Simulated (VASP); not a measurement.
Write the native input for VASP 6.6.1 that does the following.

| Quantity | Value |
| --- | --- |
| Task | single point |
| Functional | PBE |
| Dispersion | D3(BJ) |
| Potentials or basis | VASP PAW PBE potentials, release 64 (S, C) |
| Cutoff | 520 eV |
| k mesh | 1 × 1 × 1 |
| Occupations | fermi-dirac, width 0.05 eV |
| Spin | no spin polarisation |
| Dipole correction | no |
| Further INCAR settings | LREAL = Auto; ALGO = Normal; EDIFF = 1e-06; NBANDS = 82 |

The structure of CS2 lies in POSCAR:

```
CS2
1.0
    9.2831780000      0.0000000000      0.0000000000
    0.0000000000      9.2831780000      0.0000000000
    0.0000000000      0.0000000000      9.2831780000
S C
16 8
Direct
    0.1933996310      0.0050714423      0.9877313236
    0.2875110632     -0.0601178251      0.6712297322
    0.6880152680      0.8748851436      0.9497181268
    0.9410455752      0.6545848200      0.9795885415
    0.5181957718      0.9776801968      0.3405663657
    0.4100305732      0.6967139054      0.1893197953
    0.8099135755      0.9083144980      0.5938195466
    0.9864442385      0.9233944141      0.3067635472
    0.5271734878      0.2262594569      0.8453611580
    0.2711538352      0.4151199024      0.9544033568
    1.0621456148      0.4354279977      0.2788783958
    0.8753894856      0.5182260646      0.5466446215
    0.3288468744      0.4121593992      0.5322995739
    0.5396062443      0.6353906185      0.6690425307
    0.8431906969      0.2341207018      1.0747937728
    0.9355752299      0.2215604137      0.7513037582
    0.2399779292     -0.0275692373      0.8294837329
    0.8148709301      0.7648893226      0.9638685963
    0.4637280231      0.8372316312      0.2652429467
    0.8983596000      0.9157578631      0.4503303441
    0.3996292188      0.3203899017      0.9007173814
    0.9689678137      0.4773242823      0.4129514341
    0.4347186780      0.5235524461      0.5999663917
    0.8897685419      0.2282110404      0.9129692261
```

The cell was built by a generator and needn't be a form met in nature.

One way to write it, as run:

INCAR

```
SYSTEM = CS2
PREC = Accurate
ENCUT = 520
EDIFF = 1E-6
ISMEAR = -1
SIGMA = 0.05
LREAL = Auto
LASPH = .TRUE.
NELM = 100
ALGO = Normal
ISIF = 2
LWAVE = .FALSE.
LCHARG = .FALSE.
GGA = PE
IVDW = 12
NBANDS = 82
```

KPOINTS

```
Automatic mesh
0
G
  1 1 1
  0 0 0
```

Potentials or basis: VASP PAW PBE potentials, release 64 (S, C).

The run is started by

```sh
$ cat potpaw_PBE.64/S/POTCAR potpaw_PBE.64/C/POTCAR > POTCAR
$ mpirun -np 1 vasp_gam > vasp.out
```

Results of the run:

```yaml
Pressure: -0.7 GPa
Largest_force: 0.560 eV/Å
Band_gap_on_the_k_mesh: 2.95 eV, direct
Dispersion_energy_per_atom: -0.121 eV
```

It took 100 s on 1 thread of Intel(R) Xeon(R) Platinum 8488C (Sapphire Rapids), on a shared host, peak memory 0.63 GiB.
